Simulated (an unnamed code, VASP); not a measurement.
## Mo20W7 (random alloy of the bcc Mo-W line, x = 0.2593) in two plane-wave programs

Aim: how closely do two programs agree when they are given the same cell, functional and k mesh? The cell is taken from a series of runs on this material, whose earlier steps may have relaxed, scaled, displaced or heated it; both programs get it as it stands.

Calculated with the unnamed code; plane waves, with VASP 6.6.1 beside it; PBE.

**1. The structure**

The cell holds 54 atoms: 40 Mo and 14 W. Its edges and angles: a = 9.499 Å, b = 9.499 Å, c = 9.499 Å, α = 90.0°, β = 90.0°, γ = 90.0°. It derives from Mo (bcc Mo-W), repeated 3×3×3. Bcc Mo-W: 54 atoms, 14 of 54 Mo sites given to W at random, cell and internal coordinates interpolated linearly between the end members (Vegard's rule); (so at first; earlier steps may have moved the atoms), displaced by a Gaussian of 0.02 A. Lattice constants are starting values near those of PBE.

**2. VASP: single point, PBE**

With cell and atoms fixed, the geometry can't cause a difference; cores, projectors, grids and the points listed under the comparison can.

Lines of VASP's logs that name or quote its potential files are left out.

The input, INCAR:

```
SYSTEM = Mo20W7
PREC = Accurate
ENCUT = 600
EDIFF = 1E-06
NELM = 120
ISMEAR = -1
SIGMA = 0.1
LREAL = Auto
ALGO = Normal
GGA = PE
NBANDS = 376
LASPH = .TRUE.
LORBIT = 11
LWAVE = .FALSE.
LCHARG = .FALSE.
ISIF = 2
GGA_COMPAT = .FALSE.
KPAR = 8
```

The input, POSCAR:

```
Mo20W7
1.0
    9.4986700000      0.0001400000      0.0002100000
    0.0001400000      9.4985100000      0.0000600000
    0.0002100000      0.0000600000      9.4989200000
Mo W
40 14
Direct
    0.9999800000      0.9999900000      0.9999800000
    0.1665700000      0.1665700000      0.1667600000
    0.0000900000      0.0001100000      0.3332500000
    0.1667400000      0.1667600000      0.5000500000
    0.1666600000      0.1666100000      0.8333400000
    0.0000700000      0.3333600000      0.0003500000
    0.1667600000      0.5004800000      0.1667900000
    0.1666800000      0.5002000000      0.4999700000
    0.9999900000      0.3333700000      0.6665900000
    0.9999400000      0.6672100000      0.0002400000
    0.1665800000      0.8336200000      0.1666400000
    0.0001000000      0.6668900000      0.3332100000
    0.1665700000      0.8336400000      0.4999200000
    0.0001300000      0.6672300000      0.6666900000
    0.1668500000      0.8336700000      0.8335700000
    0.3332600000      0.0000000000      0.0001800000
    0.4999400000      0.1666000000      0.5001000000
    0.3332700000      0.9999700000      0.6667100000
    0.5001000000      0.1663900000      0.8334000000
    0.3331500000      0.3334700000      0.3333300000
    0.5000000000      0.5003800000      0.4998500000
    0.5001600000      0.5003800000      0.8334300000
    0.3333500000      0.6671800000      0.0001400000
    0.4999900000      0.8336200000      0.1666900000
    0.3332200000      0.6672500000      0.3334000000
    0.5002400000      0.8336600000      0.5001800000
    0.4999100000      0.8338800000      0.8333000000
    0.6669600000      0.9998700000      0.0000500000
    0.8334800000      0.1665200000      0.1666100000
    0.6667000000      0.0000100000      0.3332200000
    0.8335300000      0.1665200000      0.4999900000
    0.6669200000      0.0001000000      0.6668300000
    0.8334500000      0.1668100000      0.8335500000
    0.6669100000      0.3334500000      0.0000400000
    0.8334900000      0.5003100000      0.1666200000
    0.8335300000      0.5005000000      0.5001500000
    0.8336700000      0.8338400000      0.1669700000
    0.6668400000      0.6671000000      0.3332000000
    0.6667500000      0.6670500000      0.6668200000
    0.8334100000      0.8336300000      0.8333400000
    0.0001200000      0.0000900000      0.6669800000
    0.9999400000      0.3336100000      0.3331900000
    0.1662200000      0.5004000000      0.8334800000
    0.5002200000      0.1666900000      0.1666000000
    0.3332600000      0.9998000000      0.3333800000
    0.3331400000      0.3333500000      0.9998800000
    0.4998400000      0.5003000000      0.1669800000
    0.3335700000      0.3335100000      0.6667700000
    0.3334200000      0.6671200000      0.6665900000
    0.6672900000      0.3334900000      0.3336600000
    0.6666300000      0.3333400000      0.6665600000
    0.8338100000      0.5001700000      0.8333100000
    0.6668900000      0.6674100000      0.0001300000
    0.8333200000      0.8335300000      0.4998400000
```

The input, KPOINTS:

```
Automatic mesh
0
Gamma
2 2 2
0 0 0
```

Potentials, in the order of the species: Mo_sv and W (PBE family, release 64).

Launch:

```bash
$ mpirun -np 8 vasp_std
```

Numbers of over 12 decimals in the logs are rounded to 6 here.

The log of the run:

```text
[banner, memory and clock lines left out]
running    8 mpi-ranks, on    1 nodes
[...]
|                                                                             |
|           W    W    AA    RRRRR   N    N  II  N    N   GGGG   !!!           |
|           W    W   A  A   R    R  NN   N  II  NN   N  G    G  !!!           |
|           W    W  A    A  R    R  N N  N  II  N N  N  G       !!!           |
|           W WW W  AAAAAA  RRRRR   N  N N  II  N  N N  G  GGG   !            |
|           WW  WW  A    A  R   R   N   NN  II  N   NN  G    G                |
|           W    W  A    A  R    R  N    N  II  N    N   GGGG   !!!           |
|                                                                             |
|     For optimal performance we recommend to set                             |
|       NCORE = 2 up to number-of-cores-per-socket                            |
|     NCORE specifies how many cores store one orbital (NPAR=cpu/NCORE).      |
|     This setting can greatly improve the performance of VASP for DFT.       |
|     The default, NCORE=1 might be grossly inefficient on modern             |
|     multi-core architectures or massively parallel machines. Do your        |
|     Unfortunately you need to use the default for GW and RPA                |
|     calculations (for HF NCORE is supported but not extensively tested      |
|     yet).                                                                   |
|                                                                             |

 LDA part: xc-table for (Slater+PW92), standard interpolation
 POSCAR, INCAR and KPOINTS ok, starting setup
[...]
entering main loop
       N       E                     dE             d eps       ncg     rms          rms(c)
DAV:   1     0.869736852031E+04    0.86974E+04   -0.41366E+05  6184   0.196E+03
DAV:   2    -0.889382083301E+02   -0.87863E+04   -0.85943E+04  6208   0.601E+02
DAV:   3    -0.626367312921E+03   -0.53743E+03   -0.51104E+03  8512   0.128E+02
DAV:   4    -0.655873717920E+03   -0.29506E+02   -0.28521E+02  7344   0.208E+01
[...]
DAV:  15    -0.621015543099E+03    0.27089E-04   -0.17016E-04  7968   0.348E-02    0.195E-02
DAV:  16    -0.621015542365E+03    0.73454E-06   -0.38595E-05  8120   0.130E-02    0.137E-02
DAV:  17    -0.621015542519E+03   -0.15444E-06   -0.80707E-06  6384   0.749E-03
   1 F= -.62101554E+03 E0= -.62061780E+03  d E =-.795481E+00
```

From OUTCAR (step 2):

```text
  Total       -2.5962140     -2.5919073     -2.6029026     -0.0449208      0.0014659     -0.0386470
  in kB       -4.8535394     -4.8454881     -4.8660435     -0.0839781      0.0027405     -0.0722493
  external PRESSURE =      -4.8550237 kB  Pullay stress =       0.0000000 kB

 POSITION                                       TOTAL-FORCE (eV/Angst)
 -----------------------------------------------------------------------------------
      9.49883      9.49862      9.49900         0.001029      0.001339     -0.005960
      1.58225      1.58220      1.58408         0.028697      0.021831      0.016014
      0.00092      0.00106      3.16552        -0.008299     -0.003902      0.025329
      1.58394      1.58402      4.74998         0.001188      0.001944      0.000419
      1.58325      1.58262      7.91587         0.017014      0.027494     -0.016428
      0.00071      3.16642      0.00334         0.006242      0.031665     -0.023908
      1.58410      4.75385      1.58439         0.012386     -0.036211     -0.011323
      1.58341      4.75121      4.74924         0.014701     -0.015918      0.025973
      9.49876      3.16670      6.33212         0.002080      0.024363      0.020911
      9.49819      6.33764      0.00253        -0.006540     -0.031966     -0.032691
      1.58244      7.91818      1.58299         0.019006      0.013607      0.016129
      0.00111      6.33448      3.16518        -0.016446      0.008250      0.018056
      1.58242      7.91839      4.74879         0.005794      0.014791      0.019930
      0.00147      6.33773      6.33288        -0.009501     -0.011260      0.015995
[...]
-----------------------------------------------------------------------------------
    total drift:                               -0.002047     -0.000131      0.001822

  FREE ENERGIE OF THE ION-ELECTRON SYSTEM (eV)
  ---------------------------------------------------
  free  energy   TOTEN  =      -621.0155425193 eV

  energy  without entropy=     -620.2200618960  energy(sigma->0) =     -620.61780221

[... 1 further part left out ...]
```

The run ends at a pressure of -0.49 GPa, with forces up to 0.090 eV/Å.

**3. The unnamed code: single point, PBE**

The unnamed code runs on its default PAW (the set named soft_2) files.

The same cell, functional, mesh and smearing now go to the unnamed code, which takes its cutoff from its data sets.

The input, input.yaml:

```yaml
crystal:
  lattice:
    - [9.49867, 0.00014, 0.00021]
    - [0.00014, 9.49851, 6.0e-05]
    - [0.00021, 6.0e-05, 9.49892]
  atoms:
    - { symbol: Mo, position: [0.99998, 0.99999, 0.99998] }
    - { symbol: Mo, position: [0.16657, 0.16657, 0.16676] }
    - { symbol: Mo, position: [9.0e-05, 0.00011, 0.33325] }
    - { symbol: Mo, position: [0.16674, 0.16676, 0.50005] }
    - { symbol: W, position: [0.00012, 9.0e-05, 0.66698] }
    - { symbol: Mo, position: [0.16666, 0.16661, 0.83334] }
    - { symbol: Mo, position: [7.0e-05, 0.33336, 0.00035] }
    - { symbol: Mo, position: [0.16676, 0.50048, 0.16679] }
    - { symbol: W, position: [0.99994, 0.33361, 0.33319] }
    - { symbol: Mo, position: [0.16668, 0.5002, 0.49997] }
    - { symbol: Mo, position: [0.99999, 0.33337, 0.66659] }
    - { symbol: W, position: [0.16622, 0.5004, 0.83348] }
    - { symbol: Mo, position: [0.99994, 0.66721, 0.00024] }
    - { symbol: Mo, position: [0.16658, 0.83362, 0.16664] }
    - { symbol: Mo, position: [0.0001, 0.66689, 0.33321] }
    - { symbol: Mo, position: [0.16657, 0.83364, 0.49992] }
    - { symbol: Mo, position: [0.00013, 0.66723, 0.66669] }
    - { symbol: Mo, position: [0.16685, 0.83367, 0.83357] }
    - { symbol: Mo, position: [0.33326, 0.0, 0.00018] }
    - { symbol: W, position: [0.50022, 0.16669, 0.1666] }
    - { symbol: W, position: [0.33326, 0.9998, 0.33338] }
    - { symbol: Mo, position: [0.49994, 0.1666, 0.5001] }
    - { symbol: Mo, position: [0.33327, 0.99997, 0.66671] }
    - { symbol: Mo, position: [0.5001, 0.16639, 0.8334] }
    - { symbol: W, position: [0.33314, 0.33335, 0.99988] }
    - { symbol: W, position: [0.49984, 0.5003, 0.16698] }
    - { symbol: Mo, position: [0.33315, 0.33347, 0.33333] }
    - { symbol: Mo, position: [0.5, 0.50038, 0.49985] }
    - { symbol: W, position: [0.33357, 0.33351, 0.66677] }
    - { symbol: Mo, position: [0.50016, 0.50038, 0.83343] }
    - { symbol: Mo, position: [0.33335, 0.66718, 0.00014] }
    - { symbol: Mo, position: [0.49999, 0.83362, 0.16669] }
    - { symbol: Mo, position: [0.33322, 0.66725, 0.3334] }
    - { symbol: Mo, position: [0.50024, 0.83366, 0.50018] }
    - { symbol: W, position: [0.33342, 0.66712, 0.66659] }
    - { symbol: Mo, position: [0.49991, 0.83388, 0.8333] }
    - { symbol: Mo, position: [0.66696, 0.99987, 5.0e-05] }
    - { symbol: Mo, position: [0.83348, 0.16652, 0.16661] }
    - { symbol: Mo, position: [0.6667, 1.0e-05, 0.33322] }
    - { symbol: Mo, position: [0.83353, 0.16652, 0.49999] }
    - { symbol: Mo, position: [0.66692, 0.0001, 0.66683] }
    - { symbol: Mo, position: [0.83345, 0.16681, 0.83355] }
    - { symbol: Mo, position: [0.66691, 0.33345, 4.0e-05] }
    - { symbol: Mo, position: [0.83349, 0.50031, 0.16662] }
    - { symbol: W, position: [0.66729, 0.33349, 0.33366] }
    - { symbol: Mo, position: [0.83353, 0.5005, 0.50015] }
    - { symbol: W, position: [0.66663, 0.33334, 0.66656] }
    - { symbol: W, position: [0.83381, 0.50017, 0.83331] }
    - { symbol: W, position: [0.66689, 0.66741, 0.00013] }
    - { symbol: Mo, position: [0.83367, 0.83384, 0.16697] }
    - { symbol: Mo, position: [0.66684, 0.6671, 0.3332] }
    - { symbol: W, position: [0.83332, 0.83353, 0.49984] }
    - { symbol: Mo, position: [0.66675, 0.66705, 0.66682] }
    - { symbol: Mo, position: [0.83341, 0.83363, 0.83334] }
kpoints:
  mp_grid: { grid: [2, 2, 2] }
hamiltonian:
  xc: pbe
scf:
  occupations: { method: fermi_dirac, width: 0.1 }
output:
  forces: true
  stress: true
  populations: true
  dos:
    method: { smearing: { sigma: 0.08 } }
    de: 0.05
    projected: { site_lists: { Mo: [Mo], W: [W] } }
  eigenvalues: true
  write_density: true
  write_potential: true
  volumetric_format: npy
```

Launch:

```bash
$ dft run input.yaml --threads 6 --pin off --max-ram 76800MiB --backend cuda --events-out ev --progress --plain --runs-dir out
```

The log of the run:

```text
Engine: dft, x86_64-unknown-linux-gnu
Pseudopotentials: kind: paw
Pseudopotential: Mo, paw, valence charge 14, recommended cutoff 420 eV (normal), Mo.paw
Pseudopotential: W, paw, valence charge 14, recommended cutoff 420 eV (normal), W.paw
Functional definition: PBE
  parameter kappa = 0.804
  parameter beta = 0.066725
  exchange = pbe_x(kappa = kappa, mu = beta*pi^2/3)
  correlation = pbe_c(beta = beta)
concurrent solve slots: 4 of 6 are kept, ahead of what memory takes: no pass of the eigensolver takes more rounds on 4
device memory: the entry about to start is reckoned to put 14.5 GiB on a device that reports 78.6 GiB free
GPU FFT provider: cuFFT
GPU libraries: cuBLAS 13.8.2, cuFFT 12.4.0, cuSOLVER 12.3.4
Crystal: 54 atoms, lattice volume = 857.023 Å³
Basis set: ecut = 420 eV, 16831 PW (Γ), exchange–correlation on 128×128×128 points (8 copies of the dense FFT grid, shifted against one another)
Bands: 454, of which v1, the nominal top of the filled ones, is band 378 counted from 1 (377 counted from 0)
Symmetry: 1 space group operations
Space group: P1 (ITA 1), of the structure as read, at distance tolerance 9.5e-5 Å
k-points: 8
Non-local potential: Mo, projectors of the file, l = 0: 3, l = 1: 2, l = 2: 2, l = 3: 1
Non-local potential: W, projectors of the file, l = 0: 3, l = 1: 2, l = 2: 2, l = 3: 1
PAW form: soft (Blöchl's): semilocal exchange-correlation on the pseudo side does not see the compensation charge
PAW one-centre angular grid: Mo, 590 points (default); XC on 64 Gauss nodes
PAW one-centre angular grid: W, 590 points (default); XC on 64 Gauss nodes
Initial density: superposition of atomic densities (neutral atoms: chi_scale 0, normalization atom), corrected by the library's trained network
Initial wavefunctions: pseudopotential atomic-orbital guess
GPU buffer pool allocated for 262144 grid points (all kernels)
GPU transforms: local potential and band sums: pruned to the plane-wave sphere, on 64×64×64
Functional: x = pbe(κ = 0.804, μ = 0.219515), c = pbe(β = 0.066725)
SCF iter   1: F=—  HF=-343629.768529 eV  |F-HF|=—  |Δ(HF+E_count)|=         —  Δρ=2.80e-3  dr2=1.48e-1  ethr=1.77e-3  ⟨swp⟩=4.4  Hψ=13313  notcnv=0
preconditioner: auto → Kerker (q_TF=auto, 2.672 Å⁻¹)  [metal: Δε(μ)=0.200 eV  Ē_g=4.400 eV  σ=0.100 eV  W_gap=0.43  n_scr=256 (ndim 8)  ℏωp=22.8 eV  f_vac=0.000  D(μ)=21.66/eV (n_scr^D=146)]
SCF iter   2: F=—  HF=-343629.758345 eV  |F-HF|=—  |Δ(HF+E_count)|=   1.02e-2  Δρ=1.55e-3  dr2=4.18e-2  ethr=1.96e-5  ⟨swp⟩=1.1  Hψ=4185  notcnv=0
SCF iter   3: F=—  HF=-343629.759447 eV  |F-HF|=—  |Δ(HF+E_count)|=   1.10e-3  Δρ=2.04e-4  dr2=4.60e-4  ethr=5.52e-6  ⟨swp⟩=2.0  Hψ=3830  notcnv=0
SCF iter   4: F=—  HF=-343629.756204 eV  |F-HF|=—  |Δ(HF+E_count)|=   3.24e-3  Δρ=4.21e-5  dr2=4.45e-5  ethr=6.08e-8  ⟨swp⟩=2.0  Hψ=4996  notcnv=0
SCF iter   5: F=—  HF=-343629.761513 eV  |F-HF|=—  |Δ(HF+E_count)|=   5.31e-3  Δρ=1.10e-5  dr2=1.65e-6  ethr=5.88e-9  ⟨swp⟩=2.0  Hψ=4045  notcnv=0
SCF iter   6: F=—  HF=-343629.761513 eV  |F-HF|=—  |Δ(HF+E_count)|=   2.40e-7  Δρ=2.41e-6  dr2=1.47e-7  ethr=1.32e-11  ⟨swp⟩=13.2  Hψ=41249  notcnv=0
SCF iter   7: F=-343629.761513 eV  HF=-343629.761513 eV  |F-HF|=5.41e-9  |Δ(HF+E_count)|=   1.46e-8  Δρ=5.08e-7  dr2=6.51e-9  ethr=1.32e-11  ⟨swp⟩=9.2  Hψ=25518  notcnv=0
SCF 1 converged in 7 iterations: F = -343629.761513 eV  dr2 = 6.51e-9
  greatest PAW one-centre occupation: 1.000 electrons in one spin orbital (limit 2), on the W atom at site 8 (counted from 0), in its partial waves of l = 0
SCF converged after 7 iterations
Free energy (F): -343629.761513 eV
Harris-Foulkes:  -343629.761513 eV  (|F-HF|=5.41e-9)
Internal energy: -343628.962693 eV  (E = F + TS)
E sigma→0 (E₀):  -343629.362103 eV
Entropy (-TS):   -0.798820 eV (-14.793 meV/atom)
Fermi energy:    21.236240 eV
--- Per-component energies (eV) ---
  E_band       = -3538.327964
  E_kinetic    = 23913.421362
  E_local      = -40178.393953  (includes V_loc(G=0)·N_el)
  E_nonlocal   = 5706.900054
  E_hartree    = 13509.825820
  E_xc         = -11074.648217
  E_vxc        = -12500.971148  (∫ρ·V_xc dr)
  E_paw        = -247919.586599  (= ΣΔE_a)
  E_vpaw       = -7498.937518  (= ΣTr[D̂ρ^β])
  E_aug_tail   = 0.000829  (compensation charges beyond the density's cutoff)
  E_ewald      = -87586.481989
  E_smearing   = -0.798820  (= −TS)
  E_closure    = -0.000000  (closes the sum)
  Σ components = -343629.761513   (vs F -343629.761513, Δ=0.00e0)
--- Forces (eV/Å), atoms counted from 1 ---
  atom   1  Mo    -0.00026048     0.00008447    -0.00019207
  atom   2  Mo     0.00035320     0.00066944    -0.00002240
  atom   3  Mo     0.00007097    -0.00020535    -0.00010988
  atom   4  Mo    -0.00006022     0.00044408    -0.00020871
  atom   5  W      0.00018378    -0.00003790     0.00031568
  atom   6  Mo     0.00050869    -0.00032834     0.00020807
[...]
k-point 7: bands = [... 374 lower, 21.4018, 21.4194, 21.4423, 21.4641, 21.6837, 21.6918, 21.6959, 21.7054, ... 72 higher]
--- Löwdin populations: 54 sites ---
  site symbol       q [e]
     0     Mo     13.9347
     1     Mo     13.9906
     2     Mo     13.9570
     3     Mo     14.0092
     4      W     13.7071
     5     Mo     13.9902
     6     Mo     13.9758
     7     Mo     13.9710
     8      W     13.6853
     9     Mo     13.9896
    10     Mo     13.9777
    11      W     13.7434
    12     Mo     13.9745
    13     Mo     13.9513
    14     Mo     13.9548
    15     Mo     13.9913
    16     Mo     13.9961
    17     Mo     13.9712
    18     Mo     13.9558
    19      W     13.7423
    20      W     13.7070
    21     Mo     14.0091
    22     Mo     13.9377
    23     Mo     13.9898
[...]
46      W     13.7067
    47      W     13.7222
    48      W     13.7252
    49     Mo     13.9525
    50     Mo     13.9751
    51      W     13.7016
    52     Mo     13.9758
    53     Mo     13.9724
  spilling = 0.006409 (of n_electrons = 756.000000)
```

It took 4.6 s on 1 × NVIDIA H100 80GB HBM3 with 6 threads of AMD EPYC 7R13 (Zen 3), shared host; peak memory 2.1 GiB.

In the SCF lines HF is the Harris–Foulkes energy and dr2 the Hartree energy of the density residual, in eV; the loop may stop once dr2 is under the threshold and the program's other checks hold. Hψ counts applications of the Hamiltonian.

**4. Side by side**

Known differences besides the potentials themselves: the data sets hold 756 valence electrons in the unnamed code (on its default PAW (the set named soft_2) files) and 644 in VASP; the cutoff is 420 eV in the unnamed code and 600 eV in VASP (PREC = Accurate, projectors in real space). Total energies have different zeros and are not compared.

The two programs side by side:

```csv
quantity,unnamed code,VASP,difference
pressure (GPa),0.00,-0.49,+0.49
```

Forces on 7 of the 54 atoms, those with the largest forces and the largest differences (eV/Å; atoms numbered as in POSCAR):

```csv
atom,"unnamed code x, y, z","VASP x, y, z"
Mo19,"0.000, 0.000, -0.001","-0.016, 0.054, -0.005"
W43,"0.000, 0.000, 0.000","0.080, -0.029, -0.029"
W44,"0.000, 0.000, 0.001","-0.030, 0.042, 0.033"
W47,"0.000, 0.000, 0.000","0.030, -0.042, -0.034"
W49,"0.000, -0.001, 0.000","-0.029, -0.040, 0.034"
W50,"0.000, 0.001, -0.001","-0.055, 0.000, -0.053"
W53,"-0.001, 0.000, 0.000","-0.004, -0.066, -0.002"
```

The forces differ by 23 meV/Å r.m.s., where the r.m.s. force is 0.000 eV/Å in the unnamed code and 0.023 eV/Å in VASP: the atoms lie near their places of rest in the unnamed code, so a percentage would say little (all taken over all components).

**5. Summary of results**

```json
{
  "r.m.s. force difference (single point, PBE)": "23 meV/Å"
}
```

The r.m.s. force difference is 23 meV/Å (single point, PBE), beyond the 12 meV/Å picked in this series as the mark of a large difference. The data sets hold unlike numbers of valence electrons (756 in the unnamed code and 644 in VASP), so part of the differences may come from the potentials. What causes the difference of the single point, PBE pair stays open here. Such differences can come from data sets, numerical settings and the points named under the comparisons, not from the functional's error against experiment.

[Lines on the potential files, build, host, timing and source positions are cut from VASP's logs without a mark.]

[Logs are printed without paths, hosts, clocks, repeated set-up lines and the standing remarks that a program may print on its own settings, such as how far it seeks lower states.]

[Hosts, paths, dates, database ids (printed as entryN), source tags and the programs' standing remarks are cut or masked in the printed files.]

[VASP runs that did not converge can be left out without a line of their own.]
